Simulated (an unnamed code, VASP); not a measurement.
# Cross-check of AlN between VASP and the unnamed code, part 2 of 2

Wanted: the spread between two codes on one cell, functional and k mesh. The structure shown is the end of the unnamed-code relaxation below.

VASP 6.6.1 and the unnamed code.

So far. Step 3 (VASP: single point, PBEsol, pair 1): The run ends at a pressure of -3.16 GPa.

## 6. VASP: single point, PBEsol, pair 2

Level of this step: PBEsol; plane waves and PAW (Al, N) (VASP).

The same cell, functional, mesh and smearing now go to VASP, with its own data sets.

File INCAR:

```
SYSTEM = AlN
PREC = Accurate
ENCUT = 600
EDIFF = 1E-06
NELM = 120
ISMEAR = -1
SIGMA = 0.02
LREAL = .FALSE.
ALGO = Normal
GGA = PS
NBANDS = 14
LORBIT = 11
LWAVE = .FALSE.
LCHARG = .FALSE.
ISIF = 2
LASPH = .TRUE.
GGA_COMPAT = .FALSE.
EFERMI = MIDGAP
```

File POSCAR:

```
AlN
1.0
    2.8762066707      0.0000000000      0.0000000000
    0.0000000000      2.8762066707      0.0000000000
    0.0000000000      0.0000000000      3.9636198000
Al N
2 2
Direct
    0.0000000000      0.0000000000      0.0000000000
    0.5000000000      0.5000000000      0.5000000000
    0.0000000000      0.0000000000      0.5000000000
    0.5000000000      0.5000000000      0.0000000000
```

File KPOINTS:

```
Automatic mesh
0
Gamma
10 10 7
0 0 0
```

PAW data sets: Al and N (PBE family, release 64).

Command:

```sh
$ mpirun -np 1 vasp_std
```

Numbers of over 12 decimals in the logs are rounded to 6 here.

What it wrote:

```text
[banner, memory and clock lines left out]
running    1 mpi-ranks, on    1 nodes
[...]
[... a notice as in an earlier step ...]

 LDA part: xc-table for (Slater+PW92), standard interpolation
 POSCAR, INCAR and KPOINTS ok, starting setup
[...]
entering main loop
       N       E                     dE             d eps       ncg     rms          rms(c)
DAV:   1     0.479003820155E+02    0.47900E+02   -0.80644E+03  2392   0.114E+03
DAV:   2    -0.306713470627E+02   -0.78572E+02   -0.72389E+02  3246   0.238E+02
DAV:   3    -0.341202010004E+02   -0.34489E+01   -0.34323E+01  3246   0.512E+01
DAV:   4    -0.341417253178E+02   -0.21524E-01   -0.21519E-01  2574   0.456E+00
[...]
DAV:  10    -0.308848721979E+02   -0.20213E-03   -0.16920E-03  2924   0.315E-01    0.169E-01
DAV:  11    -0.308847499396E+02    0.12226E-03   -0.29793E-04  2892   0.140E-01    0.302E-02
DAV:  12    -0.308847494256E+02    0.51397E-06   -0.99165E-06  3048   0.287E-02
   1 F= -.30884749E+02 E0= -.30884749E+02  d E =0.000000E+00
```

From OUTCAR (step 6):

```text
  Total       -0.0382314     -0.0382314      1.6457158      0.0000000      0.0000000     -0.0000000
  in kB       -1.8680921     -1.8680921     80.4142928      0.0000000      0.0000000     -0.0000000
  external PRESSURE =      25.5593695 kB  Pullay stress =       0.0000000 kB

 POSITION                                       TOTAL-FORCE (eV/Angst)
 -----------------------------------------------------------------------------------
      0.00000      0.00000      0.00000        -0.000000     -0.000000     -0.000000
      1.43810      1.43810      1.98181         0.000000      0.000000     -0.000000
      0.00000      0.00000      1.98181        -0.000000     -0.000000     -0.000000
      1.43810      1.43810      0.00000         0.000000      0.000000      0.000000
 -----------------------------------------------------------------------------------
    total drift:                                0.000000     -0.000000     -0.000000

  FREE ENERGIE OF THE ION-ELECTRON SYSTEM (eV)
  ---------------------------------------------------
  free  energy   TOTEN  =       -30.8847494256 eV

  energy  without entropy=      -30.8847494256  energy(sigma->0) =      -30.88474943

[... 1 part as in an earlier step ...]

[... 2 further parts left out ...]
[key lines of the parts left out:]
E-fermi :  12.2602
```

The run ends at a pressure of 2.56 GPa.

## 7. Side by side

The two programs side by side:

```csv
quantity,unnamed code,VASP,difference
pressure (GPa),2.70,2.56,+0.14
gap on the k mesh (eV),4.423,4.417,+0.006
```

A gap on the mesh is an upper bound, since the band edges may lie between its points.

## 8. The unnamed code: relaxation, PBEsol

This run makes the geometry at which the two programs are then compared. The cell compared in this pair holds 33.40 Å³, against 32.79 Å³ for the pair before.

The structure compared here is the end of the unnamed-code relaxation.

File input.yaml:

```yaml
crystal:
  lattice:
    - [2.845601495, 0.0, 0.0]
    - [0.0, 2.845601495, 0.0]
    - [0.0, 0.0, 4.1254002]
  atoms:
    - { symbol: Al, position: [0.0, 0.0, 0.0] }
    - { symbol: Al, position: [0.5, 0.5, 0.5] }
    - { symbol: "N", position: [0.0, 0.0, 0.5] }
    - { symbol: "N", position: [0.5, 0.5, 0.0] }
kpoints:
  mp_grid: { grid: [10, 10, 7] }
scf:
  occupations: { method: fermi_dirac, width: 0.02 }
hamiltonian:
  xc: pbesol
  pseudopotentials: { kind: paw, paw: { folder: soft_1 }, xc_functional: pbe }
basis:
  ecutwfc: 600
output:
  forces: true
  stress: true
relax:
  f_tol: 0.005
  max_steps: 70
  cell: { stress_tol: 0.02, p_target: 0, fix: [c, alpha, beta, gamma] }
```

Command:

```sh
$ dft run input.yaml --threads 4 --pin off --max-ram 10240MiB --backend cpu --events-out ev --progress --plain --runs-dir out
```

What it wrote:

```text
[...]
Crystal: 4 atoms, lattice volume = 33.405 Å³
Basis set: ecut = 600 eV, 1093 PW (Γ), exchange–correlation on 48×48×72 points (8 copies of the dense FFT grid, shifted against one another)
Bands: 12, of which v1, the nominal top of the filled ones, is band 8 counted from 1 (7 counted from 0)
Symmetry: 32 space group operations
[...]
k-points: 84 of 700
[...]
-0.000000       0.000000      -6.444875
  P = ⅓ Tr σ = -2.1479 GPa (-21.479 kbar)
--- Relaxed structure (3 steps of the walk, 3 accepted, 1 SCFs on fresh bases) ---
[...]
cell:  # Å, volume = 33.3957 Å³
    - [2.845195, 0, 0.0]
    - [0, 2.845195, 0.0]
    - [0.0, 0.0, 4.1254002]
  atoms:
    - { symbol: Al, position: [0, 0, 0] }
    - { symbol: Al, position: [0.5, 0.5, 0.500000] }
    - { symbol: N, position: [0, 0, 0.500000] }
    - { symbol: N, position: [0.5, 0.5, 0] }
[key lines of the parts left out:]
SCF converged after 5 iterations
Free energy (F): -1811.505498 eV
Fermi energy:    13.231448 eV
```

Together with a second run for the bands (not shown), it took 4.7 s on 4 threads of Arm Neoverse V1, shared host.

## 9. VASP: single point, PBEsol, pair 3

The same cell, functional, mesh and smearing now go to VASP, with its own data sets.

INCAR is that of step 6.

File POSCAR:

```
AlN
1.0
    2.8451946217      0.0000000000      0.0000000000
    0.0000000000      2.8451946217      0.0000000000
    0.0000000000      0.0000000000      4.1254002000
Al N
2 2
Direct
    0.0000000000      0.0000000000      0.0000000000
    0.5000000000      0.5000000000      0.5000000000
    0.0000000000      0.0000000000      0.5000000000
    0.5000000000      0.5000000000      0.0000000000
```

KPOINTS is that of step 6.

Command:

```sh
$ mpirun -np 1 vasp_std
```

What it wrote:

```text
[... set-up lines as in an earlier step ...]
 entering main loop
       N       E                     dE             d eps       ncg     rms          rms(c)
DAV:   1     0.491187427287E+02    0.49119E+02   -0.81819E+03  2384   0.115E+03
DAV:   2    -0.305176414533E+02   -0.79636E+02   -0.72602E+02  3216   0.236E+02
DAV:   3    -0.340863601835E+02   -0.35687E+01   -0.35539E+01  3264   0.520E+01
DAV:   4    -0.341087572134E+02   -0.22397E-01   -0.22393E-01  2514   0.465E+00
[...]
DAV:  11    -0.308880203681E+02    0.12889E-03   -0.31402E-04  2928   0.143E-01    0.306E-02
DAV:  12    -0.308880197278E+02    0.64030E-06   -0.10781E-05  2994   0.301E-02    0.937E-03
DAV:  13    -0.308880192111E+02    0.51670E-06   -0.28941E-06  2816   0.134E-02
   1 F= -.30888019E+02 E0= -.30888019E+02  d E =0.000000E+00
```

OUTCAR, selected parts (step 9):

```text
  Total       -0.0163153     -0.0163153     -1.3775685      0.0000000     -0.0000000      0.0000000
  in kB       -0.7827386     -0.7827386    -66.0896921      0.0000000     -0.0000000      0.0000000
  external PRESSURE =     -22.5517231 kB  Pullay stress =       0.0000000 kB

 POSITION                                       TOTAL-FORCE (eV/Angst)
 -----------------------------------------------------------------------------------
      0.00000      0.00000      0.00000         0.000000      0.000000      0.000000
      1.42260      1.42260      2.06270         0.000000      0.000000     -0.000000
      0.00000      0.00000      2.06270         0.000000      0.000000      0.000000
      1.42260      1.42260      0.00000        -0.000000     -0.000000      0.000000
 -----------------------------------------------------------------------------------
    total drift:                                0.000000     -0.000000     -0.000000

  FREE ENERGIE OF THE ION-ELECTRON SYSTEM (eV)
  ---------------------------------------------------
  free  energy   TOTEN  =       -30.8880192111 eV

  energy  without entropy=      -30.8880192111  energy(sigma->0) =      -30.88801921

[... 1 part as in an earlier step ...]

[... 2 further parts left out ...]
[key lines of the parts left out:]
E-fermi :  12.0000
```

The run ends at a pressure of -2.26 GPa.

## 10. Side by side

The two programs side by side:

```csv
quantity,unnamed code,VASP,difference
pressure (GPa),-2.15,-2.26,+0.11
gap on the k mesh (eV),4.275,4.272,+0.004
```

A gap on the mesh is an upper bound, since the band edges may lie between its points.

## 11. Outcome

```yaml
difference_in_gap_on_the_k_mesh_single_point_pbesol_pair_1: 0.0035 eV
difference_in_gap_on_the_k_mesh_single_point_pbesol_pair_2: 0.0055 eV
difference_in_gap_on_the_k_mesh_single_point_pbesol_pair_3: 0.0037 eV
```

The difference in gap on the k mesh is 0.0055 eV (single point, PBEsol, pair 2), within the 0.08 eV picked in this series as the mark of a large difference. 3 further pairs of this series are not shown here. Such differences can come from data sets, numerical settings and the points named under the comparisons, not from the functional's error against experiment.

[Lines on the potential files, build, host, timing and source positions are cut from VASP's logs without a mark.]

[Logs are printed without paths, hosts, clocks, repeated set-up lines and the standing remarks that a program may print on its own settings, such as how far it seeks lower states.]

[Hosts, paths, dates, database ids (printed as entryN), source tags and the programs' standing remarks are cut or masked in the printed files.]

[VASP runs that did not converge can be left out without a line of their own.]
